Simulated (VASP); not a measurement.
# Si6Ru (Im-3m) in VASP: relaxation of cell and atoms with PBE

Aim: the relaxation of cell and atoms of Si6Ru with PBE.

Program: VASP 6.6.1. These are calculated values, not measurements. Logs are shortened: lines on timing, memory, paths and dates and some standing lists are left out, and cuts for length are marked.

## Step 1: The cell of the first run

Symmetry: Im-3m, No. 229, cubic system. Conventional cell: a = 5.998 Å, b = 5.998 Å, c = 5.998 Å, α = 90.00°, β = 90.00°, γ = 90.00°. Si (site symmetry -4m2) has 4 Si at 2.12 Å within 2.8 Å. Ru (site symmetry m-3m) has 24 Si at 3.35 Å within 4.4 Å.

The cell was generated, and may not be a known phase.

## Step 2: Relaxation of cell and atoms, PBE

Input file INCAR:

```
PREC = Accurate ; ENCUT = 500
EDIFF = 1E-7 ; ISMEAR = 0
SIGMA = 0.2 ; LREAL = False
LASPH = True ; NELM = 120
ALGO = Normal ; ISIF = 3
LWAVE = False ; LCHARG = False
GGA = PE ; IBRION = 2
NSW = 36 ; EDIFFG = -0.08
GGA_COMPAT = False ; NELMIN = 4
```

Input file KPOINTS:

```
regular mesh
0
Gamma
  4 4 4
```

Input file POSCAR:

```
Si6Ru
1.0
   -2.9992402000      2.9992402000      2.9992402000
    2.9992402000     -2.9992402000      2.9992402000
    2.9992402000      2.9992402000     -2.9992402000
Si Ru
6 1
Direct
    0.5000000000      0.2500000000      0.7500000000
    0.5000000000      0.7500000000      0.2500000000
    0.7500000000      0.5000000000      0.2500000000
    0.2500000000      0.5000000000      0.7500000000
    0.2500000000      0.7500000000      0.5000000000
    0.7500000000      0.2500000000      0.5000000000
    0.0000000000      0.0000000000      0.0000000000
```

Potentials or basis: VASP PAW PBE potentials, release 64 (Si, Ru_pv).

Command:

```bash
cat potpaw_PBE.64/Si/POTCAR potpaw_PBE.64/Ru_pv/POTCAR > POTCAR
mpirun -np 1 vasp_std > vasp.out
```

OUTCAR:

```text
PREC = Accurate
   ENCUT = 500
   EDIFF = 1E-7
   ISMEAR = 0
   LREAL = False
   LASPH = True
   NELM = 120
   ISIF = 3
   GGA = PE
   IBRION = 2
   NSW = 36
   EDIFFG = -0.08
   NELMIN = 4

 ion  position               nearest neighbor table
   1  0.500  0.250  0.750-   3 2.12   4 2.12   6 2.12   5 2.12   2 3.00   2 3.00
   2  0.500  0.750  0.250-   3 2.12   5 2.12   6 2.12   4 2.12   1 3.00   1 3.00
   3  0.750  0.500  0.250-   2 2.12   5 2.12   6 2.12   1 2.12   4 3.00   4 3.00
   4  0.250  0.500  0.750-   1 2.12   2 2.12   5 2.12   6 2.12   3 3.00   3 3.00
   5  0.250  0.750  0.500-   1 2.12   2 2.12   4 2.12   3 2.12   6 3.00   6 3.00
   6  0.750  0.250  0.500-   1 2.12   3 2.12   4 2.12   2 2.12   5 3.00   5 3.00
   7  0.000  0.000  0.000-

  LATTYP: Found a body centered cubic cell.
 ALAT       =     5.9984804000

  Lattice vectors:

 A1 = (  -2.9992402000,   2.9992402000,   2.9992402000)
 A2 = (   2.9992402000,  -2.9992402000,   2.9992402000)
 A3 = (   2.9992402000,   2.9992402000,  -2.9992402000)

Analysis of symmetry for initial positions (statically):
=====================================================================
 Subroutine PRICEL returns:
 Original cell was already a primitive cell.

 Routine SETGRP: Setting up the symmetry group for a
 body centered cubic supercell.

 Subroutine GETGRP returns: Found 48 space group operations
 (whereof 48 operations were pure point group operations)
 out of a pool of 48 trial point group operations.

The static configuration has the point symmetry O_h .

Analysis of symmetry for dynamics (positions and initial velocities):
=====================================================================
 Subroutine PRICEL returns:
 Original cell was already a primitive cell.

 Routine SETGRP: Setting up the symmetry group for a
 body centered cubic supercell.

 Subroutine GETGRP returns: Found 48 space group operations
 (whereof 48 operations were pure point group operations)
 out of a pool of 48 trial point group operations.

The dynamic configuration has the point symmetry O_h .

 Subroutine INISYM returns: Found 48 space group operations
 (whereof 48 operations are pure point group operations),
 and found     1 'primitive' translations

----------------------------------------------------------------------------------------

                                     Primitive cell

  volume of cell :     107.9180

  direct lattice vectors                    reciprocal lattice vectors
    -2.999240200  2.999240200  2.999240200     0.000000000  0.166708888  0.166708888
     2.999240200 -2.999240200  2.999240200     0.166708888  0.000000000  0.166708888
     2.999240200  2.999240200 -2.999240200     0.166708888  0.166708888  0.000000000

  length of vectors
     5.194836411  5.194836411  5.194836411     0.235761971  0.235761971  0.235761971

  position of ions in fractional coordinates (direct lattice)
     0.500000000  0.250000000  0.750000000
     0.500000000  0.750000000  0.250000000
     0.750000000  0.500000000  0.250000000
     0.250000000  0.500000000  0.750000000
     0.250000000  0.750000000  0.500000000
     0.750000000  0.250000000  0.500000000
     0.000000000  0.000000000  0.000000000

  ion indices of the primitive-cell ions
   primitive index   ion index
                 1           1
                 2           2
                 3           3
                 4           4
                 5           5
                 6           6
                 7           7

----------------------------------------------------------------------------------------

 KPOINTS: regular mesh

Automatic generation of k-mesh.
 Grid dimensions read from file:
 generate k-points for:    4    4    4

 Generating k-lattice:

  Cartesian coordinates                     Fractional coordinates (reciprocal lattice)
     0.000000000  0.041677222  0.041677222     0.250000000  0.000000000  0.000000000
     0.041677222  0.000000000  0.041677222     0.000000000  0.250000000  0.000000000
     0.041677222  0.041677222  0.000000000     0.000000000  0.000000000  0.250000000

  Length of vectors
     0.058940493  0.058940493  0.058940493

  Shift w.r.t. Gamma in fractional coordinates (k-lattice)
     0.000000000  0.000000000  0.000000000

 Subroutine IBZKPT returns following result:
 ===========================================

 Found      8 irreducible k-points:

 Following reciprocal coordinates:
            Coordinates               Weight
  0.000000  0.000000  0.000000      1.000000
  0.250000  0.000000  0.000000     12.000000
  0.500000  0.000000  0.000000      6.000000
  0.250000  0.250000  0.000000     24.000000
  0.250000  0.250000  0.250000      2.000000
 -0.250000  0.250000  0.250000      6.000000
  0.500000  0.500000  0.250000     12.000000
  0.500000  0.500000  0.500000      1.000000
   k-points           NKPTS =      8   k-points in BZ     NKDIM =      8   number of bands    NBANDS=     23
   number of dos      NEDOS =    301   number of ions     NIONS =      7
   total plane-waves  NPLWV =  64000
   dimension x,y,z NGX =    40 NGY =   40 NGZ =   40
   dimension x,y,z NGXF=    80 NGYF=   80 NGZF=   80
   ions per type =               6   1
   NGX,Y,Z   is equivalent  to a cutoff of  12.80, 12.80, 12.80 a.u.
   NGXF,Y,Z  is equivalent  to a cutoff of  25.60, 25.60, 25.60 a.u.
 SYSTEM =  unknown system
   PREC   = accura    normal or accurate (medium, high low for compatibility)
   ISTART =      0    job   : 0-new  1-cont  2-samecut
   ICHARG =      2    charge: 1-file 2-atom 10-const
   ISPIN  =      1    spin polarized calculation?
   LNONCOLLINEAR =      F non collinear calculations
   LSORBIT =      F    spin-orbit coupling
   LASPH  =      T    aspherical Exc in radial PAW
   ENCUT  =  500.0 eV  36.75 Ry    6.06 a.u.   9.47  9.47  9.47*2*pi/ulx,y,z
   NELM   =    120;   NELMIN=  4; NELMDL= -5     # of ELM steps
   EDIFF  = 0.1E-06   stopping-criterion for ELM
   LREAL  =      F    real-space projection
   EDIFFG = -.8E-01   stopping-criterion for IOM
   NSW    =     36    number of steps for IOM
   IBRION =      2    ionic relax: 0-MD 1-quasi-New 2-CG
   NFREE  =      1    steps in history (QN), initial steepest desc. (CG)
   ISIF   =      3    stress and relaxation
   ISYM   =      2    0-nonsym 1-usesym 2-fastsym
   POTIM  = 0.5000    time-step for ionic-motion
   TEBEG  =    0.0;   TEEND  =   0.0 temperature during run
   PSTRESS=    0.0 pullay stress
   NELECT =      38.0000    total number of electrons
   NUPDOWN=      -1.0000    fix difference up-down
   EMIN   =  10.00;   EMAX   =-10.00  energy-range for DOS
   EFERMI =   0.00;   METHOD = LEGACY
   ISMEAR =     0;   SIGMA  =   0.20  broadening in eV -4-tet -1-fermi 0-gaus
   EFERMI_NEDOS =   21; number of points for ismear=-14 and -15
   IALGO  =     38    algorithm
   IMIX   =      4    mixing-type and parameters
     AMIX     =   0.40;   BMIX     =  1.00
     AMIX_MAG =   1.60;   BMIX_MAG =  1.00
  volume/ion in A,a.u.               =      15.42       104.04
  Fermi-wavevector in a.u.,A,eV,Ry     =   1.156036  2.184592 18.183095  1.336420
  Thomas-Fermi vector in A             =   2.292660
   LORBIT       =      0    0 simple, 1 ext, 2 COOP (PROOUT), +10 PAW based schemes
   GGA     = PE    functional components
   LHFCALC =     F    Hartree Fock is set to
   AEXX    =    0.0000 exact exchange contribution
   IVDW    =     0    specifies the selected vdW correction
   LEPSILON=     F    determine dielectric tensor
   LRPA    =     F    only Hartree local field effects (RPA)
 conjugate gradient relaxation of ions
 non-spin polarized calculation
 Gauss-broadening in eV      SIGMA  =   0.20
  energy-cutoff  :      500.00
  volume of cell :      107.92
 maximum number of plane-waves:      2760
 NGX is ok and might be reduce to    40
   NGX = 19   NGY = 19   NGZ = 19

--------------------------------------- Ionic step        1  -------------------------------------------

 number of electron      37.9999996 magnetization

 Free energy of the ion-electron system (eV)
  ---------------------------------------------------
  ext. energy  EPLUGINS =         0.00000000
  ---------------------------------------------------
  free energy    TOTEN  =       -31.49088772 eV

  energy without entropy =      -31.32518650  energy(sigma->0) =      -31.40803711

 E-fermi :   8.6461     XC(G=0): -10.9340

 val. band max:        8.5483547144   @ k =  -0.2500   0.2500   0.2500
 cond. band min:       8.6495593166   @ k =   0.2500   0.0000   0.0000
 fundamental gap:      0.1012046022
 Fermi energy:         8.6461223640

 k-point     1 :       0.0000    0.0000    0.0000
  band No.  band energies     occupation
      1     -32.8531      2.00000
      2     -32.8531      2.00000
      3     -32.8531      2.00000
      4      -5.2076      2.00000
      5       0.2396      2.00000
      6       0.2396      2.00000
[... 475 lines left out ...]
 POSITION                                       TOTAL-FORCE (eV/Angst)
 -----------------------------------------------------------------------------------
      1.77624      3.55248      0.00000         0.000000     -0.000000     -0.000000
      1.77624     -0.00000      3.55248         0.000000      0.000000     -0.000000
     -0.00000      1.77624      3.55248        -0.000000     -0.000000      0.000000
      3.55248      1.77624      0.00000         0.000000     -0.000000     -0.000000
      3.55248     -0.00000      1.77624        -0.000000      0.000000     -0.000000
     -0.00000      3.55248      1.77624         0.000000     -0.000000     -0.000000
      3.55248     -3.55248      3.55248         0.000000     -0.000000     -0.000000
 -----------------------------------------------------------------------------------
    total drift:                               -0.000000     -0.000000      0.000000

  FREE ENERGIE OF THE ION-ELECTRON SYSTEM (eV)
  ---------------------------------------------------
  free  energy   TOTEN  =       -33.4927414084 eV

  energy  without entropy=      -33.1666168774  energy(sigma->0) =      -33.32967914

--------------------------------------- Ionic step        3  -------------------------------------------

 number of electron      37.9999991 magnetization

 Free energy of the ion-electron system (eV)
  ---------------------------------------------------
  ext. energy  EPLUGINS =         0.00000000
  ---------------------------------------------------
  free energy    TOTEN  =       -34.96024821 eV

  energy without entropy =      -34.70187439  energy(sigma->0) =      -34.83106130

 E-fermi :   5.5595     XC(G=0):  -9.6937

 val. band max:        5.5409275414   @ k =   0.2500   0.0000   0.0000
 cond. band min:       5.6134995453   @ k =   0.2500   0.2500   0.0000
 fundamental gap:      0.0725720039
 Fermi energy:         5.5594956075

 k-point     1 :       0.0000    0.0000    0.0000
  band No.  band energies     occupation
      1     -35.7503      2.00000
      2     -35.7503      2.00000
      3     -35.7503      2.00000
      4      -6.2999      2.00000
      5      -1.6280      2.00000
      6      -1.6280      2.00000
[... 219 lines left out ...]
 POSITION                                       TOTAL-FORCE (eV/Angst)
 -----------------------------------------------------------------------------------
      1.65050      3.30100      0.00000         0.000000     -0.000000     -0.000000
      1.65050      0.00000      3.30100         0.000000      0.000000     -0.000000
      0.00000      1.65050      3.30100         0.000000      0.000000      0.000000
      3.30100      1.65050      0.00000        -0.000000      0.000000      0.000000
      3.30100      0.00000      1.65050        -0.000000      0.000000      0.000000
      0.00000      3.30100      1.65050        -0.000000     -0.000000      0.000000
      0.00000      0.00000     -0.00000         0.000000      0.000000      0.000000
 -----------------------------------------------------------------------------------
    total drift:                               -0.000000     -0.000000      0.000000

  FREE ENERGIE OF THE ION-ELECTRON SYSTEM (eV)
  ---------------------------------------------------
  free  energy   TOTEN  =       -34.9602482135 eV

  energy  without entropy=      -34.7018743868  energy(sigma->0) =      -34.83106130

 reached required accuracy - stopping structural energy minimisation
```

It took 2.9 min on 1 thread of Intel Xeon 8481C, shared host; peak memory 0.24 GiB.

Results:

```
Free energy                           : -34.9602 eV
Relaxed volume                        : 20.55 Å³/atom
Relaxed cell                          : a = 5.718 Å, b = 5.718 Å, c = 5.718 Å, α = 109.47°, β = 109.47°, γ = 109.47°
Space group after relaxing (to 0.1 Å) : Im-3m (No. 229)
Energy gained by relaxing             : 495.6 meV/atom
Ionic steps                           : 3
Pressure after relaxing               : -0.2 GPa
Band gap on the k mesh                : zero (bands 19 and 20 overlap by 0.38 eV)
```

Step by step:
| step | energy change (eV) | largest force (eV/Å) | pressure (GPa) | volume (Å³) |
| --- | --- | --- | --- | --- |
| 1 | 0.0000 | 0.0000 | 39.74 | 107.92 |
| 2 | -2.0019 | 0.0000 | -10.63 | 179.33 |
| 3 | -3.4694 | 0.0000 | -0.22 | 143.88 |

Final structure:
```
Si Ru
1.0
    -3.30100    3.30100    3.30100
     3.30100   -3.30100    3.30100
     3.30100    3.30100   -3.30100
Si Ru
6 1
Direct
  0.50000 0.25000 0.75000
  0.50000 0.75000 0.25000
  0.75000 0.50000 0.25000
  0.25000 0.50000 0.75000
  0.25000 0.75000 0.50000
  0.75000 0.25000 0.50000
  0.00000 0.00000 0.00000
```

Caveat: the k points lie up to 0.34 Å⁻¹ apart in the final cell; the volume moved by over 15 % at a fixed basis, so the end points are rough; the highest band is partly filled, so the run has too few bands.

The gap in the log of VASP goes by the Fermi energy; the results here count the filled bands.